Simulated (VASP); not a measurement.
# TePd (F-43m) in VASP: further runs

The runs below take TePd through single point, with PBE.

Program: VASP 6.6.1. These are calculated values, not measurements. Logs are shortened: lines on timing, memory, paths and dates and some standing lists are left out, and cuts for length are marked.

### Step 1. The cell of the first run

The structure is cubic, space group F-43m (No. 216). The conventional cell has a = 6.621 Å, b = 6.621 Å, c = 6.621 Å, α = 90.00°, β = 90.00°, γ = 90.00°. Within 3.8 Å of Pd (site symmetry -43m) lie 4 Te at 2.87 Å. Within 3.8 Å of Te (site symmetry -43m) lie 4 Pd at 2.87 Å.

### Step 2. Single point, PBE

INCAR

```
SYSTEM = TePd
  PREC = Accurate
  ENCUT = 500
  EDIFF = 1E-6
  ISMEAR = -1
  SIGMA = 0.05
  LREAL = .False.
  LASPH = .True.
  NELM = 120
  ALGO = Normal
  ISIF = 2
  LWAVE = .False.
  LCHARG = .False.
  GGA = PE
  NBANDS = 15
  GGA_COMPAT = .False.
```

KPOINTS

```
Automatic mesh
0
Gamma
  7 7 7
  0 0 0
```

POSCAR

```
TePd
1.0
    0.0000000000      3.3105989600      3.3105989600
    3.3105989600      0.0000000000      3.3105989600
    3.3105989600      3.3105989600      0.0000000000
Pd Te
1 1
Direct
    0.0000000000      0.0000000000      0.0000000000
    0.2500000000      0.2500000000      0.2500000000
```

Potentials or basis: VASP PAW PBE potentials, release 64 (Pd, Te).

Started as:

```
$ cat potpaw_PBE.64/Pd/POTCAR potpaw_PBE.64/Te/POTCAR > POTCAR
$ mpirun -np 1 vasp_std > vasp.out
```

OUTCAR:

```text
SYSTEM = TePd
   PREC = Accurate
   ENCUT = 500
   EDIFF = 1E-6
   ISMEAR = -1
   LREAL = .False.
   LASPH = .True.
   NELM = 120
   ISIF = 2
   GGA = PE

 ion  position               nearest neighbor table
   1  0.000  0.000  0.000-   2 2.87   2 2.87   2 2.87   2 2.87
   2  0.250  0.250  0.250-   1 2.87   1 2.87   1 2.87   1 2.87

  LATTYP: Found a face centered cubic cell.
 ALAT       =     6.6211979200

  Lattice vectors:

 A1 = (   0.0000000000,   3.3105989600,   3.3105989600)
 A2 = (   3.3105989600,   0.0000000000,   3.3105989600)
 A3 = (   3.3105989600,   3.3105989600,   0.0000000000)

Analysis of symmetry for initial positions (statically):
=====================================================================
 Subroutine PRICEL returns:
 Original cell was already a primitive cell.

 Routine SETGRP: Setting up the symmetry group for a
 face centered cubic supercell.

 Subroutine GETGRP returns: Found 24 space group operations
 (whereof 24 operations were pure point group operations)
 out of a pool of 48 trial point group operations.

The static configuration has the point symmetry T_d .

Analysis of symmetry for dynamics (positions and initial velocities):
=====================================================================
 Subroutine PRICEL returns:
 Original cell was already a primitive cell.

 Routine SETGRP: Setting up the symmetry group for a
 face centered cubic supercell.

 Subroutine GETGRP returns: Found 24 space group operations
 (whereof 24 operations were pure point group operations)
 out of a pool of 48 trial point group operations.

The dynamic configuration has the point symmetry T_d .

 Subroutine INISYM returns: Found 24 space group operations
 (whereof 24 operations are pure point group operations),
 and found     1 'primitive' translations

----------------------------------------------------------------------------------------

                                     Primitive cell

  volume of cell :      72.5688

  direct lattice vectors                    reciprocal lattice vectors
     0.000000000  3.310598960  3.310598960    -0.151030072  0.151030072  0.151030072
     3.310598960  0.000000000  3.310598960     0.151030072 -0.151030072  0.151030072
     3.310598960  3.310598960  0.000000000     0.151030072  0.151030072 -0.151030072

  length of vectors
     4.681893949  4.681893949  4.681893949     0.261591759  0.261591759  0.261591759

  position of ions in fractional coordinates (direct lattice)
     0.000000000  0.000000000  0.000000000
     0.250000000  0.250000000  0.250000000

  ion indices of the primitive-cell ions
   primitive index   ion index
                 1           1
                 2           2

----------------------------------------------------------------------------------------

 KPOINTS: Automatic mesh

Automatic generation of k-mesh.
 Grid dimensions read from file:
 generate k-points for:    7    7    7

 Generating k-lattice:

  Cartesian coordinates                     Fractional coordinates (reciprocal lattice)
    -0.021575725  0.021575725  0.021575725     0.142857143  0.000000000  0.000000000
     0.021575725 -0.021575725  0.021575725     0.000000000  0.142857143  0.000000000
     0.021575725  0.021575725 -0.021575725     0.000000000  0.000000000  0.142857143

  Length of vectors
     0.037370251  0.037370251  0.037370251

  Shift w.r.t. Gamma in fractional coordinates (k-lattice)
     0.000000000  0.000000000  0.000000000

 Subroutine IBZKPT returns following result:
 ===========================================

 Found     20 irreducible k-points:

 Following reciprocal coordinates:
            Coordinates               Weight
  0.000000  0.000000  0.000000      1.000000
  0.142857  0.000000  0.000000      8.000000
  0.285714  0.000000  0.000000      8.000000
  0.428571  0.000000  0.000000      8.000000
  0.142857  0.142857  0.000000      6.000000
  0.285714  0.142857  0.000000     24.000000
[... 12 lines left out ...]
 -0.428571  0.428571  0.142857     24.000000
 -0.285714  0.428571  0.142857     24.000000
   k-points           NKPTS =     20   k-points in BZ     NKDIM =     20   number of bands    NBANDS=     15
   number of dos      NEDOS =    301   number of ions     NIONS =      2
   total plane-waves  NPLWV =  46656
   dimension x,y,z NGX =    36 NGY =   36 NGZ =   36
   dimension x,y,z NGXF=    72 NGYF=   72 NGZF=   72
   ions per type =               1   1
   NGX,Y,Z   is equivalent  to a cutoff of  12.78, 12.78, 12.78 a.u.
   NGXF,Y,Z  is equivalent  to a cutoff of  25.57, 25.57, 25.57 a.u.
 SYSTEM =  TePd
   PREC   = accura    normal or accurate (medium, high low for compatibility)
   ISTART =      0    job   : 0-new  1-cont  2-samecut
   ICHARG =      2    charge: 1-file 2-atom 10-const
   ISPIN  =      1    spin polarized calculation?
   LNONCOLLINEAR =      F non collinear calculations
   LSORBIT =      F    spin-orbit coupling
   LASPH  =      T    aspherical Exc in radial PAW
   ENCUT  =  500.0 eV  36.75 Ry    6.06 a.u.   8.54  8.54  8.54*2*pi/ulx,y,z
   NELM   =    120;   NELMIN=  2; NELMDL= -5     # of ELM steps
   EDIFF  = 0.1E-05   stopping-criterion for ELM
   LREAL  =      F    real-space projection
   EDIFFG = 0.1E-04   stopping-criterion for IOM
   NSW    =      0    number of steps for IOM
   IBRION =     -1    ionic relax: 0-MD 1-quasi-New 2-CG
   NFREE  =      0    steps in history (QN), initial steepest desc. (CG)
   ISIF   =      2    stress and relaxation
   ISYM   =      2    0-nonsym 1-usesym 2-fastsym
   POTIM  = 0.5000    time-step for ionic-motion
   TEBEG  =    0.0;   TEEND  =   0.0 temperature during run
   PSTRESS=    0.0 pullay stress
   NELECT =      16.0000    total number of electrons
   NUPDOWN=      -1.0000    fix difference up-down
   EMIN   =  10.00;   EMAX   =-10.00  energy-range for DOS
   EFERMI =   0.00;   METHOD = LEGACY
   ISMEAR =    -1;   SIGMA  =   0.05  broadening in eV -4-tet -1-fermi 0-gaus
   EFERMI_NEDOS =   21; number of points for ismear=-14 and -15
   IALGO  =     38    algorithm
   IMIX   =      4    mixing-type and parameters
     AMIX     =   0.40;   BMIX     =  1.00
     AMIX_MAG =   1.60;   BMIX_MAG =  1.00
  volume/ion in A,a.u.               =      36.28       244.86
  Fermi-wavevector in a.u.,A,eV,Ry     =   0.989004  1.868947 13.308264  0.978130
  Thomas-Fermi vector in A             =   2.120572
   LORBIT       =      0    0 simple, 1 ext, 2 COOP (PROOUT), +10 PAW based schemes
   GGA     = PE    functional components
   LHFCALC =     F    Hartree Fock is set to
   AEXX    =    0.0000 exact exchange contribution
   IVDW    =     0    specifies the selected vdW correction
   LEPSILON=     F    determine dielectric tensor
   LRPA    =     F    only Hartree local field effects (RPA)
 non-spin polarized calculation
  energy-cutoff  :      500.00
  volume of cell :       72.57
 maximum number of plane-waves:      1868
 NGX is ok and might be reduce to    36
   NGX = 17   NGY = 17   NGZ = 17

 number of electron      16.0000003 magnetization

 Free energy of the ion-electron system (eV)
  ---------------------------------------------------
  ext. energy  EPLUGINS =         0.00000000
  ---------------------------------------------------
  free energy    TOTEN  =        -8.03415359 eV

  energy without entropy =       -8.01062231  energy(sigma->0) =       -8.02238795

 E-fermi :   2.7344     XC(G=0):  -8.3194

 val. band max:        2.7287787076   @ k =  -0.2857   0.1429   0.0000
 cond. band min:       2.7742082661   @ k =  -0.4286   0.2857   0.1429
 fundamental gap:      0.0454295585
 Fermi energy:         2.7343682651

 k-point     1 :       0.0000    0.0000    0.0000
  band No.  band energies     occupation
      1      -8.1610      2.00000
      2      -0.3174      2.00000
      3      -0.3174      2.00000
      4      -0.3174      2.00000
      5       0.9601      2.00000
      6       0.9601      2.00000
      7       4.0666      0.00000
      8       4.0666      0.00000
      9       4.0666      0.00000
     10       4.7382      0.00000
     11       8.6585      0.00000
     12       8.6585      0.00000
     13       8.6585      0.00000
     14      11.5818      0.00000
     15      12.9731      0.00000

 k-point     2 :       0.1429    0.0000    0.0000
  band No.  band energies     occupation
      1      -8.0955      2.00000
      2      -0.3882      2.00000
      3      -0.2812      2.00000
      4      -0.2812      2.00000
      5       0.9531      2.00000
      6       0.9531      2.00000
      7       3.1049      0.00121
      8       3.8992      0.00000
      9       3.8992      0.00000
     10       5.5330      0.00000
     11       8.4928      0.00000
     12       8.8922      0.00000
     13       8.8922      0.00000
     14      12.2154      0.00000
     15      12.2599      0.00000

 k-point     3 :       0.2857    0.0000    0.0000
  band No.  band energies     occupation
      1      -7.9408      2.00000
      2      -0.5122      2.00000
      3      -0.2037      2.00000
      4      -0.2037      2.00000
      5       0.9566      2.00000
      6       0.9566      2.00000
      7       1.9581      2.00000
      8       3.5468      0.00000
      9       3.5468      0.00000
     10       5.9906      0.00000
     11       9.0855      0.00000
     12       9.1942      0.00000
     13       9.1942      0.00000
     14      11.8724      0.00000
     15      12.1998      0.00000
[... 271 lines left out ...]
 k-point    19 :      -0.4286    0.4286    0.1429
  band No.  band energies     occupation
      1      -7.6851      2.00000
      2      -0.6499      2.00000
      3      -0.0059      2.00000
      4       0.1668      2.00000
      5       0.9747      2.00000
      6       1.0213      2.00000
      7       1.3489      2.00000
      8       1.9004      2.00000
      9       2.3311      1.99937
     10       7.4670      0.00000
     11       7.6121      0.00000
     12       9.9282      0.00000
     13      11.3694      0.00000
     14      12.4095      0.00000
     15      14.1303      0.00000

 k-point    20 :      -0.2857    0.4286    0.1429
  band No.  band energies     occupation
      1      -7.6733      2.00000
      2      -0.4270      2.00000
      3      -0.1934      2.00000
      4       0.1716      2.00000
      5       0.8587      2.00000
      6       1.0488      2.00000
      7       1.3096      2.00000
      8       1.7280      2.00000
      9       2.4034      1.99733
     10       7.7045      0.00000
     11       8.4379      0.00000
     12       9.6106      0.00000
     13      10.3583      0.00000
     14      12.3750      0.00000
     15      13.5449      0.00000

------------------------ aborting loop because EDIFF is reached ----------------------------------------

  FORCE on cell =-STRESS in cart. coord.  units (eV):
  Direction    XX          YY          ZZ          XY          YZ          ZX
  --------------------------------------------------------------------------------------
  -------------------------------------------------------------------------------------
  Total       -4.1027935     -4.1027935     -4.1027935     -0.0000000     -0.0000000     -0.0000000
  in kB      -90.5817123    -90.5817123    -90.5817123     -0.0000000     -0.0000000     -0.0000000
  external PRESSURE =     -90.5817123 kB  Pullay stress =       0.0000000 kB

 VOLUME and BASIS-vectors are now :
 -----------------------------------------------------------------------------
  energy-cutoff  :      500.00
  volume of cell :       72.57
      direct lattice vectors                 reciprocal lattice vectors
     0.000000000  3.310598960  3.310598960    -0.151030072  0.151030072  0.151030072
     3.310598960  0.000000000  3.310598960     0.151030072 -0.151030072  0.151030072
     3.310598960  3.310598960  0.000000000     0.151030072  0.151030072 -0.151030072

 POSITION                                       TOTAL-FORCE (eV/Angst)
 -----------------------------------------------------------------------------------
      0.00000      0.00000      0.00000         0.000000     -0.000000      0.000000
      1.65530      1.65530      1.65530        -0.000000      0.000000      0.000000
 -----------------------------------------------------------------------------------
    total drift:                                0.000000      0.000000      0.000000

  FREE ENERGIE OF THE ION-ELECTRON SYSTEM (eV)
  ---------------------------------------------------
  free  energy   TOTEN  =        -8.0341535884 eV

  energy  without entropy=       -8.0106223144  energy(sigma->0) =       -8.02238795
```

Wall time 9.9 s (1 thread of Intel Xeon 6975P-C (Granite Rapids), shared host); peak memory 0.21 GiB.

What came out:

```
Free energy            : -8.0342 eV
Pressure               : -9.1 GPa
Band gap on the k mesh : zero (band 8 reaches 4.07 eV, above the bottom of band 9 at 2.15 eV)
```

Caveat: spin-orbit coupling is left out, which moves the levels of the heavy elements.

### Step 3. Single point, PBE

INCAR

```
PREC = Accurate ; ENCUT = 500
EDIFF = 1E-6 ; ISMEAR = -1
SIGMA = 0.03 ; LREAL = F
LASPH = T ; NELM = 120
ALGO = Normal ; ISIF = 2
LWAVE = F ; LCHARG = F
GGA = PE ; NBANDS = 15
GGA_COMPAT = F
```

KPOINTS

```
Automatic mesh
0
Gamma
  4 4 4
```

POSCAR is that of step 2.

Potentials or basis: VASP PAW PBE potentials, release 64 (Pd, Te).

Started as:

```
$ cat potpaw_PBE.64/Pd/POTCAR potpaw_PBE.64/Te/POTCAR > POTCAR
$ mpirun -np 1 vasp_std > vasp.out
```

Run time: 20 s. Hardware: 1 thread of Intel Xeon 8259CL, shared host; peak memory 0.2 GiB.

It converged, with:

- Free energy: -8.0438 eV
- Pressure: -9.0 GPa
- Band gap on the k mesh: zero (band 8 reaches 4.07 eV, above the bottom of band 9 at 2.06 eV)

Levels at points of the mesh, in eV from the Fermi level:
```tsv
k point	band 4	band 5	band 6	band 7	band 8	band 9	band 10	band 11
(0.00, 0.00, 0.00)	-2.95	-1.65	-1.65	1.43	1.43	1.43	2.09	6.01
(0.50, 0.00, 0.00)	-2.77	-1.61	-1.61	-1.51	0.59	0.59	3.34	6.55
(0.50, 0.50, 0.00)	-2.43	-1.57	-1.54	-1.27	-0.59	-0.59	4.02	4.40
```

Caveat: the k points lie up to 0.41 Å⁻¹ apart; spin-orbit coupling is left out, which moves the levels of the heavy elements.
